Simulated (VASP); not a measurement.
```xyz
5
Lattice="4.0130 0.0000 0.0000 0.0000 4.0130 0.0000 0.0000 0.0000 4.1103" Properties=species:S:1:pos:R:3 pbc="T T T"
K      2.0065     2.0065     2.0549
Nb     0.0000     0.0000     0.0613
O      2.0065     0.0000     4.0040
O      0.0000     2.0065     4.0040
O      0.0000     0.0000     1.9386
```

The base run (VASP): PBE GGA, plane waves, VASP's PBE PAW potentials (set 64). Settings: 520 eV cut-off, 5×5×5 Γ-centred mesh, Gaussian smearing of 0.050 eV, potentials K_sv Nb_sv O.

The base run took about 40 core-seconds. Costs are core time on shared hosts, one run each; read them as rough ratios.

Pressures at a finite cut-off, here 520 eV, hold a Pulay part, which wasn't tested here.

```csv
setting,cost over the base run,electronic steps,pressure (GPa)
GGA = PS,within a factor of 2,14,-5.62
GGA = RE,within a factor of 2,15,2.48
base run,reference,14,-0.48
GGA = 91,within a factor of 2,14,-0.62
GGA = AM,within a factor of 2,15,-4.94
"GGA removed, LMIXTAU = .TRUE., METAGGA = R2SCAN",about 5 times,20,-4.40
"GGA removed, LMIXTAU = .TRUE., METAGGA = TPSS",about 5 times,21,-1.39
```

Left out are runs that failed, have no time on record or changed the cell.

The structure comes from a computed database's KNbO3 entry (P4mm); how it stands against other phases isn't given here. The cell was not relaxed at this level.
